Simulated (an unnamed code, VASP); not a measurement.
# GaSbH2 (GaSb wire along [110], 8 atoms a period, H-terminated) in two plane-wave programs, part 2 of 2

Aim: how closely do two programs agree when they are given the same cell, functional and k mesh? The cell is taken from a series of runs on this material, whose earlier steps may have relaxed, scaled, displaced or heated it; both programs get it as it stands.

VASP 6.6.1 and the unnamed code.

So far: The structure; the unnamed code: single point, PBE; VASP: single point, PBE; Side by side.

### Step 5. The unnamed code: single point, r2SCAN

Level of this step: the unnamed code beside VASP: Kohn-Sham DFT, plane waves, r2SCAN (unnamed code).

With cell and atoms fixed, the geometry can't cause a difference; cores, projectors, grids and the points listed under the comparison can.

The cell is taken from a series of runs on this material, whose earlier steps may have relaxed, scaled, displaced or heated it; both programs get it as it stands.

Contents of input.yaml:

```yaml
crystal:
  lattice:
    - [16.485, 0.0, 0.0]
    - [0.0, 14.049, 0.0]
    - [0.0, 0.0, 4.4737849024]
  atoms:
    - { symbol: Sb, position: [0.354755405, 0.499995414, 0.0] }
    - { symbol: H, position: [0.402188149, 0.755009619, 0.0] }
    - { symbol: Ga, position: [0.444519523, 0.655051245, 0.0] }
    - { symbol: Ga, position: [0.444519523, 0.344939583, 0.0] }
    - { symbol: Sb, position: [0.724452049, 0.499995414, 0.0] }
    - { symbol: H, position: [0.793338703, 0.591100376, 0.0] }
    - { symbol: H, position: [0.793338703, 0.408890452, 0.0] }
    - { symbol: H, position: [0.215839018, 0.598447954, 0.5] }
    - { symbol: H, position: [0.215839018, 0.401542874, 0.5] }
    - { symbol: Ga, position: [0.260373106, 0.499995414, 0.5] }
    - { symbol: Sb, position: [0.538201959, 0.651290159, 0.5] }
    - { symbol: Sb, position: [0.538201959, 0.348700669, 0.5] }
    - { symbol: H, position: [0.608021599, 0.742306399, 0.5] }
    - { symbol: H, position: [0.608021599, 0.257684429, 0.5] }
    - { symbol: Ga, position: [0.632423132, 0.499995414, 0.5] }
    - { symbol: H, position: [0.402188149, 0.244981209, 0.0] }
kpoints:
  mp_grid: { grid: [1, 1, 14] }
  band_path: { path: ["Γ", Z], npoints: 90 }
scf:
  occupations: { method: fermi_dirac, width: 0.05 }
hamiltonian:
  xc: r2scan
  pseudopotentials: { kind: paw, paw: { folder: soft_1 } }
```

Launch:

```
$ dft run input.yaml --threads 4 --pin off --max-ram 16384MiB --backend cpu --events-out ev --progress --plain --runs-dir out
```

Numbers of over 12 decimals in the logs are rounded to 6 here.

What it wrote:

```text
[...]
Crystal: 16 atoms, lattice volume = 1036.119 Å³
Basis set: ecut = 500 eV, 26303 PW (Γ), exchange–correlation on 500×432×144 points (64 copies of the dense FFT grid, shifted against one another)
Bands: 76, of which v1, the nominal top of the filled ones, is band 60 counted from 1 (59 counted from 0)
Symmetry: 4 space group operations
[...]
k-points: 8 of 14
[...]
--- Band table (eV; the first three rows and the last of 8) ---
  k-point 0: bands = [... 56 lower, -3.2674, -3.0869, -2.9908, -2.1177, -0.9633, -0.1527, 0.0011, 0.6683, ... 12 higher]
  k-point 1: bands = [... 56 lower, -3.5002, -3.2062, -2.9378, -2.2846, -0.6996, 0.0819, 0.2504, 0.7639, ... 12 higher]
  k-point 2: bands = [... 56 lower, -3.6473, -3.3348, -3.0563, -2.5473, -0.1244, 0.4175, 0.8267, 0.9313, ... 12 higher]
  k-point 7: bands = [... 56 lower, -4.1495, -3.6916, -3.5330, -3.4576, 0.1531, 0.4034, 0.4170, 0.9151, ... 12 higher]
[key lines of the parts left out:]
SCF converged after 10 iterations
Free energy (F): -41283.408804 eV
Fermi energy:    -1.538996 eV
```

Wall time 4.5 min (4 threads of Arm Neoverse V1, shared host); peak memory 6.5 GiB.

### Step 6. VASP: single point, r2SCAN

The same cell, functional, mesh and smearing now go to VASP, with its own data sets.

Contents of INCAR:

```
SYSTEM = GaSbH2
PREC = Accurate
ENCUT = 440
EDIFF = 1E-06
NELM = 120
ISMEAR = -1
SIGMA = 0.05
LREAL = .FALSE.
ALGO = Normal
METAGGA = R2SCAN
LASPH = .TRUE.
NBANDS = 56
LORBIT = 11
LWAVE = .FALSE.
LCHARG = .FALSE.
ISIF = 2
GGA_COMPAT = .FALSE.
EFERMI = MIDGAP
LMIXTAU = .TRUE.
KPAR = 4
```

Contents of POSCAR:

```
GaSbH2
1.0
   16.4850000000      0.0000000000      0.0000000000
    0.0000000000     14.0490000000      0.0000000000
    0.0000000000      0.0000000000      4.4737849024
Sb H Ga
4 8 4
Direct
    0.3547554050      0.4999954140      0.0000000000
    0.7244520490      0.4999954140      0.0000000000
    0.5382019590      0.6512901590      0.5000000000
    0.5382019590      0.3487006690      0.5000000000
    0.4021881490      0.7550096190      0.0000000000
    0.7933387030      0.5911003760      0.0000000000
    0.7933387030      0.4088904520      0.0000000000
    0.2158390180      0.5984479540      0.5000000000
    0.2158390180      0.4015428740      0.5000000000
    0.6080215990      0.7423063990      0.5000000000
    0.6080215990      0.2576844290      0.5000000000
    0.4021881490      0.2449812090      0.0000000000
    0.4445195230      0.6550512450      0.0000000000
    0.4445195230      0.3449395830      0.0000000000
    0.2603731060      0.4999954140      0.5000000000
    0.6324231320      0.4999954140      0.5000000000
```

Contents of KPOINTS:

```
Automatic mesh
0
Gamma
1 1 14
0 0 0
```

PAW data sets: Sb, H and Ga_d (PBE family, release 64).

Launch:

```
$ mpirun -np 4 vasp_std
```

What it wrote:

```text
[banner, memory and clock lines left out]
running    4 mpi-ranks, on    1 nodes
[...]
|                                                                             |
|               ----> ADVICE to this user running VASP <----                  |
|                                                                             |
|     You enforced a specific xc type in the INCAR file but a different       |
|     [... a line on the potential file left out ...]
|     I HOPE YOU KNOW WHAT YOU ARE DOING!                                     |
|                                                                             |

 LDA part: xc-table for (None), standard interpolation
 POSCAR, INCAR and KPOINTS ok, starting setup
[...]
entering main loop
       N       E                     dE             d eps       ncg     rms          rms(c)
DAV:   1     0.307299173265E+03    0.30730E+03   -0.28962E+04  1096   0.101E+03
DAV:   2    -0.137510068141E+03   -0.44481E+03   -0.42847E+03  1184   0.240E+02
DAV:   3    -0.182782641429E+03   -0.45273E+02   -0.44945E+02  1072   0.845E+01
DAV:   4    -0.184921555466E+03   -0.21389E+01   -0.21359E+01  1224   0.215E+01
[...]
DAV:  37    -0.174043309372E+03   -0.18291E-05   -0.99560E-06   816   0.160E-02    0.689E-04
DAV:  38    -0.174043310602E+03   -0.12300E-05   -0.37866E-06   736   0.105E-02    0.830E-04
DAV:  39    -0.174043310301E+03    0.30105E-06   -0.14628E-06   784   0.665E-03
   1 F= -.17404331E+03 E0= -.17404331E+03  d E =-.191710E-05
```

OUTCAR, selected parts (step 6):

```text
  Total       -3.0428472     -3.0052519     -2.9273128      0.0000000      0.0000000      0.0000000
  in kB       -4.7052344     -4.6470997     -4.5265806      0.0000000      0.0000000      0.0000000
  external PRESSURE =      -4.6263049 kB  Pullay stress =       0.0000000 kB

 POSITION                                       TOTAL-FORCE (eV/Angst)
 -----------------------------------------------------------------------------------
      5.84814      7.02444      0.00000         0.053838     -0.000000      0.000000
     11.94259      7.02444      0.00000        -0.023941     -0.000000      0.000000
      8.87226      9.14998      2.23689         0.055777     -0.068750      0.000000
      8.87226      4.89890      2.23689         0.055777      0.068750      0.000000
      6.63007     10.60713      0.00000         0.078215     -0.180550      0.000000
     13.07819      8.30437      0.00000        -0.086511     -0.086593      0.000000
     13.07819      5.74450      0.00000        -0.086511      0.086593      0.000000
      3.55811      8.40760      2.23689         0.078214     -0.160882      0.000000
      3.55811      5.64128      2.23689         0.078214      0.160882      0.000000
     10.02324     10.42866      2.23689        -0.086372     -0.065686      0.000000
     10.02324      3.62021      2.23689        -0.086372      0.065686      0.000000
      6.63007      3.44174      0.00000         0.078215      0.180550      0.000000
      7.32790      9.20281      0.00000        -0.017116      0.005665      0.000000
      7.32790      4.84606      0.00000        -0.017116     -0.005665      0.000000
      4.29225      7.02444      2.23689         0.005352     -0.000000      0.000000
     10.42550      7.02444      2.23689        -0.079665     -0.000000      0.000000
 -----------------------------------------------------------------------------------
    total drift:                               -0.039812      0.000004     -0.000007

  FREE ENERGIE OF THE ION-ELECTRON SYSTEM (eV)
  ---------------------------------------------------
  free  energy   TOTEN  =      -174.0433103010 eV

  energy  without entropy=     -174.0433083839  energy(sigma->0) =     -174.04330934

[... 3 further parts left out ...]
[key lines of the parts left out:]
E-fermi :  -2.2054
```

### Step 7. Differences

What differs besides the data sets and the points named for the pairs above, as far as they apply: VASP keeps PBE cores, the unnamed code makes them for the functional; the data sets hold 120 valence electrons in the unnamed code (on its PAW soft_1 files) and 80 in VASP; the cutoff is 500 eV in the unnamed code and 440 eV in VASP. Total energies have different zeros and are not compared.

Both answers:

```
              quantity  unnamed  VASP  difference
gap on the k mesh (eV)   1.154  1.149      +0.005
```

A gap on the mesh is an upper bound, since the band edges may lie between its points.

### Step 8. Outcome

| Property | Result |
| --- | --- |
| difference in gap on the k mesh (single point, PBE) | 0.0040 eV |
| difference in gap on the k mesh (single point, r2SCAN) | 0.0053 eV |

What this shows: The difference in gap on the k mesh is 0.0053 eV (single point, r2SCAN), within the 0.08 eV picked in this series as the mark of a large difference. The data sets hold unlike numbers of valence electrons (120 in the unnamed code and 80 in VASP), so part of the differences may come from the potentials. How closely two codes agree says nothing of how well the functional describes the real material.

[Lines on the potential files, build, host, timing and source positions are cut from VASP's logs without a mark.]

[Logs are printed without paths, hosts, clocks, repeated set-up lines and the standing remarks that a program may print on its own settings, such as how far it seeks lower states.]

[Hosts, paths, dates, database ids (printed as entryN), source tags and the programs' standing remarks are cut or masked in the printed files.]

[VASP runs that did not converge can be left out without a line of their own.]
